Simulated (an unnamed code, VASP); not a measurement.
# CaS (Fm-3m) in two plane-wave programs

One calculation is typed for both programs; each brings its own data sets. How far apart do they land? The cell is taken from a series of runs on this material, whose earlier steps may have relaxed, scaled, displaced or heated it; both programs get it as it stands.

Calculated with the unnamed code; plane waves, with VASP 6.6.1 beside it; PBEsol.

### Step 1. The starting structure

Symmetry: Fm-3m, No. 225, cubic system. Conventional cell: a = 5.633 Å, b = 5.633 Å, c = 5.633 Å, α = 90.00°, β = 90.00°, γ = 90.00°. Ca has 6 S at 2.82 Å nearest. S has 6 Ca at 2.82 Å nearest. Farther neighbours and most contacts between anions are not listed.

### Step 2. The unnamed code: relaxation of cell and atoms, PBEsol

The unnamed code runs on its default PAW (the set named soft_2) files.

The relaxed volume is the usual yardstick between codes: in a stiff, nearly cubic crystal its relative difference is about their pressure difference at one cell divided by the bulk modulus.

input.yaml reads:

```yaml
crystal:
  lattice:
    - [0.0, 2.8166094, 2.8166094]
    - [2.8166094, 0.0, 2.8166094]
    - [2.8166094, 2.8166094, 0.0]
  atoms:
    - { symbol: Ca, position: [0.0, 0.0, 0.0] }
    - { symbol: S, position: [0.5, 0.5, 0.5] }
basis:
  ecutwfc: 420
  xc_grid: 2
hamiltonian:
  xc: pbesol
kpoints:
  mp_grid: { grid: [9, 9, 9] }
scf:
  occupations: { method: fixed }
  max_iter: 100
relax:
  f_tol: 0.005
  max_steps: 60
  cell: {}
output:
  forces: true
  stress: true
checkpoint:
  write: "../cell.run"
  compress: false
  write_wavefunctions: false
  write_every: 100000
```

Command:

```console
$ dft run input.yaml --threads 4 --pin off --max-ram 7536MiB --backend cpu --events-out ev --progress --plain --runs-dir out
```

Numbers of over 12 decimals in the logs are rounded to 6 here.

The log of the run:

```text
Engine: dft, x86_64-unknown-linux-gnu
Pseudopotentials: kind: paw
Pseudopotential: Ca, paw, valence charge 10, recommended cutoff 420 eV (normal), Ca.paw
Pseudopotential: S, paw, valence charge 6, recommended cutoff 420 eV (normal), S.paw
Functional definition: PBEsol
  exchange = pbesol_x
  correlation = pbesol_c
Crystal: 2 atoms, lattice volume = 44.690 Å³
Basis set: ecut = 420 eV, 893 PW (Γ), exchange–correlation on 54×54×54 points (8 copies of the dense FFT grid, shifted against one another)
Bands: 12, of which v1, the nominal top of the filled ones, is band 8 counted from 1 (7 counted from 0)
Symmetry: 48 space group operations
Space group: Fm-3m (ITA 225), of the structure as read, at distance tolerance 3.5e-5 Å
k-points: 35 of 729
Non-local potential: Ca, projectors of the file, l = 0: 3, l = 1: 2, l = 2: 2
Non-local potential: S, projectors of the file, l = 0: 2, l = 1: 2, l = 2: 2
PAW form: soft (Blöchl's): semilocal exchange-correlation on the pseudo side does not see the compensation charge
PAW frozen core: Ca, regenerated for the run's functional, and the local potential with it (the file was generated under x = pbe(κ = 0.804, μ = 0.219515), c = pbe(β = 0.066725))
PAW frozen core: S, regenerated for the run's functional, and the local potential with it (the file was generated under x = pbe(κ = 0.804, μ = 0.219515), c = pbe(β = 0.066725))
PAW one-centre angular grid: Ca, 110 points (default); XC on 64 Gauss nodes
PAW one-centre angular grid: S, 110 points (default); XC on 64 Gauss nodes
Initial density: superposition of atomic densities (neutral atoms: chi_scale 0, normalization atom), corrected by the library's trained network
Initial wavefunctions: pseudopotential atomic-orbital guess
Functional: x = pbesol(κ = 0.804, μ = 0.123457), c = pbesol(β = 0.046)
SCF iter   1: F=—  HF=-2683.058260 eV  |F-HF|=—  |Δ(HF+E_count)|=         —  Δρ=4.17e-3  dr2=1.24e-2  ethr=1.77e-3  ⟨swp⟩=4.4  Hψ=2376  notcnv=0  defer=16
preconditioner: auto → none  [insulator: Δε(μ)=2.115 eV  Ē_g=16.249 eV  n_scr=14 (ndim 8)  ℏωp=20.8 eV  f_vac=0.000  ε∞_Penn≈2.6]
SCF iter   2: F=—  HF=-2683.053905 eV  |F-HF|=—  |Δ(HF+E_count)|=   4.36e-3  Δρ=1.22e-3  dr2=4.29e-4  ethr=7.73e-5  ⟨swp⟩=2.0  Hψ=890  notcnv=0  defer=63
SCF iter   3: F=—  HF=-2683.053859 eV  |F-HF|=—  |Δ(HF+E_count)|=   4.59e-5  Δρ=5.05e-4  dr2=8.39e-5  ethr=2.68e-6  ⟨swp⟩=2.0  Hψ=736  notcnv=0  defer=62
SCF iter   4: F=—  HF=-2683.053888 eV  |F-HF|=—  |Δ(HF+E_count)|=   2.97e-5  Δρ=1.35e-4  dr2=4.06e-6  ethr=5.25e-7  ⟨swp⟩=2.0  Hψ=514  notcnv=0  defer=6
iter 5 did not close the SCF: its close was put off for the readings that it lacked (scf_convergence_deferred on its scf_iter line)
SCF iter   5: F=-2683.053890 eV  HF=-2683.053890 eV  |F-HF|=2.89e-8  |Δ(HF+E_count)|=   1.16e-6  Δρ=9.84e-6  dr2=5.20e-8  ethr=2.53e-8  ⟨swp⟩=2.0  Hψ=557  notcnv=0  defer=7
SCF iter   6: F=-2683.053890 eV  HF=-2683.053890 eV  |F-HF|=5.51e-10  |Δ(HF+E_count)|=   2.09e-9  Δρ=2.07e-6  dr2=1.45e-9  ethr=3.25e-10  ⟨swp⟩=2.6  Hψ=1484  notcnv=0
SCF 1 converged in 6 iterations: F = -2683.053890 eV  dr2 = 1.45e-9
  greatest PAW one-centre occupation: 0.995 electrons in one spin orbital (limit 2), on the Ca atom at site 0 (counted from 0), in its partial waves of l = 0
relax step   1: F+E_penalty+E_count = -2683.05388953 eV  Δ(F+E_penalty+E_count) = +0.000e0 eV  max|allowed force component| = 2.728e-30 eV/Å  Δτ_max = 0.0000 Å  P = -0.005 GPa  Ω = 44.690 Å³  (6 SCF iters, dr2 threshold 1.00e-7 eV, accepted)
Initial density: handed on by an earlier stage of this run
Initial wavefunctions: pseudopotential atomic-orbital guess (no wavefunctions were taken with the density)
iter 1 solved again at ethr=7.43e-7 eV; its pass at ethr=3.10e-3 eV (dr2=1.19e-4 eV) is discarded
SCF iter   1: F=—  HF=-2683.053871 eV  |F-HF|=—  |Δ(HF+E_count)|=         —  Δρ=5.16e-6  dr2=1.43e-8  ethr=7.43e-7  ⟨swp⟩=2.7  Hψ=3445  notcnv=0  defer=60
eigensolver tolerance schedule: the retry pair's looser diagonalisation over-reported the residual by 8296.06 of it (diagonalisation noise at an unbounded share of the residual, at the tolerance the schedule requests for it); recorded, not acted on — ethr = c·dr2/N_el stays at c = 1.0e-1
preconditioner: auto → none  [insulator: Δε(μ)=2.201 eV  Ē_g=16.285 eV  n_scr=14 (ndim 8)  ℏωp=20.8 eV  f_vac=0.000  ε∞_Penn≈2.6]
SCF iter   2: F=—  HF=-2683.053890 eV  |F-HF|=—  |Δ(HF+E_count)|=   1.83e-5  Δρ=4.06e-6  dr2=1.26e-8  ethr=8.96e-11  ⟨swp⟩=2.9  Hψ=791  notcnv=0  defer=20
SCF iter   3: F=—  HF=-2683.053890 eV  |F-HF|=—  |Δ(HF+E_count)|=   3.55e-9  Δρ=1.52e-6  dr2=1.60e-9  ethr=7.86e-11  ⟨swp⟩=2.0  Hψ=516  notcnv=0  defer=20
SCF iter   4: F=—  HF=-2683.053890 eV  |F-HF|=—  |Δ(HF+E_count)|=  4.13e-10  Δρ=3.65e-7  dr2=5.33e-11  ethr=9.98e-12  ⟨swp⟩=2.0  Hψ=558  notcnv=0  defer=20
SCF iter   5: F=—  HF=-2683.053890 eV  |F-HF|=—  |Δ(HF+E_count)|=  2.18e-11  Δρ=4.00e-7  dr2=9.93e-11  ethr=1.00e-12  ⟨swp⟩=5.5  Hψ=1570  notcnv=0
SCF iter   6: F=—  HF=-2683.053890 eV  |F-HF|=—  |Δ(HF+E_count)|=  2.09e-11  Δρ=1.85e-7  dr2=2.05e-11  ethr=1.00e-12  ⟨swp⟩=1.0  Hψ=423  notcnv=0  defer=20
SCF iter   7: F=-2683.053890 eV  HF=-2683.053890 eV  |F-HF|=5.00e-12  |Δ(HF+E_count)|=  7.28e-12  Δρ=1.08e-7  dr2=7.18e-12  ethr=1.00e-12  ⟨swp⟩=5.0  Hψ=1374  notcnv=0
SCF 2 converged in 7 iterations: F = -2683.053890 eV  dr2 = 7.18e-12
relax step   2: F+E_penalty+E_count = -2683.05388953 eV  Δ(F+E_penalty+E_count) = -6.371e-10 eV  max|allowed force component| = 3.057e-30 eV/Å  Δτ_max = 0.0000 Å  P = -0.005 GPa  Ω = 44.690 Å³  stress off target by 4.80e-3 GPa  SCF on the basis re-selected at this cell (its energy is not comparable with the rows above)  (7 SCF iters)
basis re-selected at this cell: Δ(F+E_penalty+E_count) = -6.371e-10 eV, ΔP = -0.000 GPa vs the last step (what re-selecting the basis moved, of the pressure what is left beyond the Pulay correction that the steps carried, after the strain that the cell walked since its last selection, with what the two solves' SCF thresholds leave and, on support functions, any second-order correction that the steps lacked; it is no  [...]
SCF converged after 7 iterations
Free energy (F): -2683.053890 eV
Harris-Foulkes:  -2683.053890 eV  (|F-HF|=5.00e-12)
Internal energy: -2683.053890 eV  (E = F + TS)
E sigma→0 (E₀):  -2683.053890 eV
Fermi energy:    6.230894 eV
--- Per-component energies (eV) ---
  E_band       = -129.177541
  E_kinetic    = 386.562135
  E_local      = -809.175042  (includes V_loc(G=0)·N_el)
  E_nonlocal   = 92.931677
  E_hartree    = 265.031252
  E_xc         = -233.479260
  E_vxc        = -259.724657  (∫ρ·V_xc dr)
  E_paw        = -1421.022042  (= ΣΔE_a)
  E_vpaw       = -69.834142  (= ΣTr[D̂ρ^β])
  E_aug_tail   = -0.000005  (compensation charges beyond the density's cutoff)
  E_ewald      = -964.083349
  E_core_change = 0.180744  (= ΣΔE_core)
  E_smearing   = -0.000000  (= −TS)
  E_closure    = 0.000000  (closes the sum)
  Σ components = -2683.053890   (vs F -2683.053890, Δ=0.00e0)
--- Forces (eV/Å), atoms counted from 1 ---
  atom   1  Ca    -0.00000000    -0.00000000     0.00000000
  atom   2  S      0.00000000    -0.00000000    -0.00000000
  max |Σ_I F_I| component: 3.88e-30 eV/Å
--- Stress (GPa, compression-positive) ---
       -0.004798       0.000000       0.000000
        0.000000      -0.004798       0.000000
       -0.000000       0.000000      -0.004798
  P = ⅓ Tr σ = -0.0048 GPa (-0.048 kbar)
--- Relaxed structure (1 steps of the walk, 1 accepted, 1 SCFs on fresh bases) ---
  F+E_penalty+E_count = -2683.05388953 eV   max|allowed force component| = 3.057e-30 eV/Å   (the final SCF, on the basis selected at the relaxed cell)
  cell:  # Å, volume = 44.6899 Å³
    - [0.0, 2.8166094, 2.8166094]
    - [2.8166094, 0.0, 2.8166094]
    - [2.8166094, 2.8166094, 0.0]
  atoms:
    - { symbol: Ca, position: [0.0, 0.0, 0.0] }
    - { symbol: S, position: [0.5, 0.5, 0.5] }
```

It took 0.42 s on 4 threads of AMD EPYC 9R45 (Zen 5), shared host; peak memory 0.37 GiB.

In the SCF lines HF is the Harris–Foulkes energy and dr2 the Hartree energy of the density residual, in eV; the loop may stop once dr2 is under the threshold and the program's other checks hold. Hψ counts applications of the Hamiltonian.

### Step 3. VASP: relaxation of cell and atoms, PBEsol

The same cell, functional and mesh now go to VASP, with its own data sets.

Lines of VASP's logs that name or quote its potential files are left out.

INCAR reads:

```
SYSTEM = CaS
PREC = Accurate
ENCUT = 500
EDIFF = 1E-07
NELM = 120
ISMEAR = 0
SIGMA = 0.01
LREAL = .FALSE.
ALGO = Normal
GGA = PS
NBANDS = 14
LORBIT = 11
LWAVE = .FALSE.
LCHARG = .FALSE.
ISIF = 3
IBRION = 2
NSW = 80
EDIFFG = -0.005
LASPH = .TRUE.
GGA_COMPAT = .FALSE.
NELMIN = 4
EFERMI = MIDGAP
```

POSCAR reads:

```
CaS
1.0
    0.0000000000      2.8166090000      2.8166090000
    2.8166090000      0.0000000000      2.8166090000
    2.8166090000      2.8166090000      0.0000000000
Ca S
1 1
Direct
    0.0000000000      0.0000000000      0.0000000000
    0.5000000000      0.5000000000      0.5000000000
```

KPOINTS reads:

```
Automatic mesh
0
Gamma
9 9 9
0 0 0
```

Potentials, in the order of the species: Ca_sv and S (PBE family, release 64).

Command:

```console
$ mpirun -np 1 vasp_std
```

The log of the run:

```text
[banner, memory and clock lines left out]
running    1 mpi-ranks, on    1 nodes
 distrk:  each k-point on    1 cores,    1 groups
 distr:  one band on    1 cores,    1 groups

 POSCAR found type information on POSCAR CaS
 POSCAR found :  2 types and       2 ions
|                                                                             |
|               ----> ADVICE to this user running VASP <----                  |
|                                                                             |
|     You enforced a specific xc type in the INCAR file but a different       |
|     [... a line on the potential file left out ...]
|     I HOPE YOU KNOW WHAT YOU ARE DOING!                                     |
|                                                                             |

 LDA part: xc-table for (Slater+PW92), standard interpolation
 POSCAR, INCAR and KPOINTS ok, starting setup
 FFT: planning ... GRIDC
 FFT: planning ... GRID_SOFT
 FFT: planning ... GRID
 WAVECAR not read
 entering main loop
       N       E                     dE             d eps       ncg     rms          rms(c)
DAV:   1     0.107476996639E+03    0.10748E+03   -0.74529E+03   980   0.104E+03
DAV:   2    -0.642772316285E+01   -0.11390E+03   -0.10704E+03  1166   0.259E+02
DAV:   3    -0.109213441817E+02   -0.44936E+01   -0.44545E+01  1324   0.499E+01
DAV:   4    -0.111399186351E+02   -0.21857E+00   -0.21840E+00  1408   0.959E+00
DAV:   5    -0.111426867119E+02   -0.27681E-02   -0.27677E-02  1304   0.113E+00    0.490E+00
DAV:   6    -0.109299891369E+02    0.21270E+00   -0.37229E-01  1154   0.327E+00    0.316E+00
DAV:   7    -0.109147752717E+02    0.15214E-01   -0.92142E-02  1324   0.202E+00    0.146E+00
DAV:   8    -0.109160257116E+02   -0.12504E-02   -0.12823E-02  1130   0.102E+00    0.162E-01
DAV:   9    -0.109158903450E+02    0.13537E-03   -0.84753E-04  1236   0.268E-01    0.708E-02
DAV:  10    -0.109160032230E+02   -0.11288E-03   -0.17572E-04  1418   0.975E-02    0.162E-02
DAV:  11    -0.109160130897E+02   -0.98668E-05   -0.26005E-05  1094   0.538E-02    0.102E-02
DAV:  12    -0.109160129996E+02    0.90147E-07   -0.12903E-06  1412   0.811E-03    0.427E-03
DAV:  13    -0.109160128531E+02    0.14655E-06   -0.27174E-07  1136   0.425E-03    0.132E-03
DAV:  14    -0.109160128501E+02    0.29459E-08   -0.41708E-09   538   0.564E-04
   1 F= -.10916013E+02 E0= -.10916013E+02  d E =-.109160E+02
 curvature:   0.00 expect dE= 0.000E+00 dE for cont linesearch  0.000E+00
 trial: gam= 0.00000 g(F)=  0.196E-60 g(S)=  0.195E-03 ort = 0.000E+00 (trialstep = 0.100E+01)
 search vector abs. value=  0.195E-03
 bond charge predicted
       N       E                     dE             d eps       ncg     rms          rms(c)
DAV:   1    -0.109173123013E+02   -0.12994E-02   -0.33206E-02  1226   0.176E+00    0.232E-01
DAV:   2    -0.109163602092E+02    0.95209E-03   -0.24437E-03  1190   0.441E-01    0.107E-01
DAV:   3    -0.109160724986E+02    0.28771E-03   -0.12890E-03  1704   0.289E-01    0.491E-02
DAV:   4    -0.109160799407E+02   -0.74421E-05   -0.33650E-05  1112   0.585E-02    0.263E-02
DAV:   5    -0.109160857066E+02   -0.57660E-05   -0.26024E-05  1568   0.166E-02    0.500E-03
DAV:   6    -0.109160855300E+02    0.17669E-06   -0.50235E-07  1064   0.477E-03    0.350E-03
DAV:   7    -0.109160853746E+02    0.15539E-06   -0.18111E-07  1284   0.232E-03    0.143E-03
DAV:   8    -0.109160851432E+02    0.23134E-06   -0.19575E-08   532   0.126E-03    0.669E-04
DAV:   9    -0.109160852157E+02   -0.72474E-07   -0.80875E-09   502   0.858E-04
   2 F= -.10916085E+02 E0= -.10916085E+02  d E =-.723656E-04
 trial-energy change:   -0.000072  1 .order   -0.000073   -0.000195    0.000049
 step:   0.7966(harm=  0.8005)  dis= 0.00000  next Energy=   -10.916090 (dE=-0.773E-04)
 bond charge predicted
       N       E                     dE             d eps       ncg     rms          rms(c)
DAV:   1    -0.109161411636E+02   -0.56020E-04   -0.13753E-03  1226   0.357E-01    0.476E-02
DAV:   2    -0.109161000168E+02    0.41147E-04   -0.10127E-04  1188   0.902E-02    0.218E-02
DAV:   3    -0.109160876254E+02    0.12391E-04   -0.52917E-05  1710   0.586E-02    0.100E-02
DAV:   4    -0.109160886512E+02   -0.10258E-05   -0.13842E-06  1124   0.118E-02    0.535E-03
DAV:   5    -0.109160902255E+02   -0.15744E-05   -0.10992E-06  1554   0.334E-03    0.105E-03
DAV:   6    -0.109160902654E+02   -0.39864E-07   -0.18382E-08   616   0.965E-04
   3 F= -.10916090E+02 E0= -.10916090E+02  d E =-.774153E-04
 curvature:  -0.40 expect dE=-0.411E-09 dE for cont linesearch -0.411E-09
 trial: gam= 0.00000 g(F)=  0.463E-61 g(S)=  0.103E-08 ort =-0.448E-06 (trialstep = 0.959E+00)
 search vector abs. value=  0.113E-08
 reached required accuracy - stopping structural energy minimisation
```

OUTCAR, selected parts (step 3):

```text
ion  position               nearest neighbor table
   1  0.000  0.000  0.000-   2 2.82   2 2.82   2 2.82   2 2.82   2 2.82   2 2.82
   2  0.500  0.500  0.500-   1 2.82   1 2.82   1 2.82   1 2.82   1 2.82   1 2.82

  LATTYP: Found a face centered cubic cell.
 ALAT       =     5.6332180000

 Subroutine GETGRP returns: Found 48 space group operations
 (whereof 48 operations were pure point group operations)

The static configuration has the point symmetry O_h .

 Found     35 irreducible k-points:

   k-points           NKPTS =     35   k-points in BZ     NKDIM =     35   number of bands    NBANDS=     14

   dimension x,y,z NGX =    30 NGY =   30 NGZ =   30
   dimension x,y,z NGXF=    60 NGYF=   60 NGZF=   60

   ENCUT  =  500.0 eV  36.75 Ry    6.06 a.u.   7.26  7.26  7.26*2*pi/ulx,y,z

   NELECT =      16.0000    total number of electrons

 k-points in reciprocal lattice and weights: Automatic mesh
   0.00000000  0.00000000  0.00000000       0.001
   0.11111111  0.00000000  0.00000000       0.011
   0.22222222  0.00000000  0.00000000       0.011
   0.33333333  0.00000000  0.00000000       0.011
   0.44444444  0.00000000  0.00000000       0.011
   0.11111111  0.11111111  0.00000000       0.008
   0.22222222  0.11111111  0.00000000       0.033
   0.33333333  0.11111111  0.00000000       0.033
   0.44444444  0.11111111  0.00000000       0.033
[...]
-0.33333333  0.44444444  0.11111111       0.033
  -0.33333333  0.44444444  0.22222222       0.033

 average (electrostatic) potential at core
       1 -44.8055       2 -86.7160

 E-fermi :   3.9649

 k-point     1 :       0.0000    0.0000    0.0000
  band No.  band energies     occupation
    ...
      4     -17.0970      2.00000
      5      -8.5672      2.00000
      6       2.8638      2.00000
      7       2.8638      2.00000
      8       2.8638      2.00000
      9       6.9405      0.00000
     10       6.9405      0.00000
     11       6.9405      0.00000
     12       7.0188      0.00000
     13       7.5960      0.00000
    ...

 k-point     2 :       0.1111    0.0000    0.0000
  band No.  band energies     occupation
    ...
      4     -17.0988      2.00000
      5      -8.4725      2.00000
      6       2.2882      2.00000
      7       2.6648      2.00000
      8       2.6648      2.00000
      9       6.9399      0.00000
     10       7.1348      0.00000
     11       7.1348      0.00000
     12       7.6662      0.00000
     13       7.9433      0.00000
    ...

 k-point     3 :       0.2222    0.0000    0.0000
  band No.  band energies     occupation
    ...
      4     -17.1034      2.00000
      5      -8.2226      2.00000
      6       1.2033      2.00000
      7       2.2476      2.00000
      8       2.2476      2.00000
      9       7.0094      0.00000
     10       7.6341      0.00000
     11       7.6341      0.00000
     12       8.8383      0.00000
     13       8.8383      0.00000
    ...

  Total       -0.0001191     -0.0001191     -0.0001191     -0.0000000     -0.0000000      0.0000000
  in kB       -0.0042578     -0.0042578     -0.0042578     -0.0000000     -0.0000000      0.0000000
  external PRESSURE =      -0.0042578 kB  Pullay stress =       0.0000000 kB

  energy-cutoff  :      500.00
  volume of cell :       44.82
      direct lattice vectors                 reciprocal lattice vectors
     0.000000000  2.819421337  2.819421337    -0.177341355  0.177341355  0.177341355
     2.819421337  0.000000000  2.819421337     0.177341355 -0.177341355  0.177341355
     2.819421337  2.819421337  0.000000000     0.177341355  0.177341355 -0.177341355

 POSITION                                       TOTAL-FORCE (eV/Angst)
 -----------------------------------------------------------------------------------
      0.00000      0.00000      0.00000        -0.000000     -0.000000     -0.000000
      2.81942      2.81942      2.81942         0.000000      0.000000      0.000000
 -----------------------------------------------------------------------------------
    total drift:                               -0.000000      0.000000      0.000000

  FREE ENERGIE OF THE ION-ELECTRON SYSTEM (eV)
  ---------------------------------------------------
  free  energy   TOTEN  =       -10.9160902654 eV

  energy  without entropy=      -10.9160902654  energy(sigma->0) =      -10.91609027

 reached required accuracy - stopping structural energy minimisation

 total charge
# of ion       s       p       d       tot
------------------------------------------
    1        2.035   5.858   0.257   8.150
    2        1.309   2.459   0.000   3.768
--------------------------------------------------
tot          3.344   8.317   0.257  11.918

[... 3 further parts left out ...]
```

CONTCAR:

```
CaS
   1.00000000000000
     0.0000000000000000    2.8194213365453131    2.8194213365453131
     2.8194213365453131    0.0000000000000000    2.8194213365453131
     2.8194213365453131    2.8194213365453131    0.0000000000000000
  Ca              S
     1     1
Direct
     0.0000000000000000    0.0000000000000000    0.0000000000000000
     0.5000000000000000    0.5000000000000000    0.5000000000000000
```

### Step 4. Differences

Known differences besides the potentials themselves: fixed occupations in the unnamed code, narrow Gaussian smearing in VASP; the cutoff is 420 eV in the unnamed code and 500 eV in VASP; the unnamed code makes its cores anew for this functional, VASP keeps those of its PBE data sets; the unnamed code adds a Pulay correction to the stress that steers its cell, VASP none. Total energies have different zeros and are not compared.

The two programs side by side:

```
                                         quantity  unnamed  VASP  difference
                                      volume (Å³)   44.69  44.82     -0.30 %
edge a after relaxation, in the typed setting (Å)   3.983  3.987     -0.10 %
```

### Step 5. Results

```json
{
  "difference in volume (relaxation of cell and atoms, PBEsol)": "-0.30 %"
}
```

The difference in volume is -0.30 % (relaxation of cell and atoms, PBEsol), within the 1.2 % picked in this series as the mark of a large difference, as far as the stopping tolerances let one tell. How closely two codes agree says nothing of how well the functional describes the real material.

[Lines on the potential files, build, host, timing and source positions are cut from VASP's logs without a mark.]

[Logs are printed without paths, hosts, clocks, repeated set-up lines and the standing remarks that a program may print on its own settings, such as how far it seeks lower states.]

[Hosts, paths, dates, database ids (printed as entryN), source tags and the programs' standing remarks are cut or masked in the printed files.]

[VASP runs that did not converge can be left out without a line of their own.]
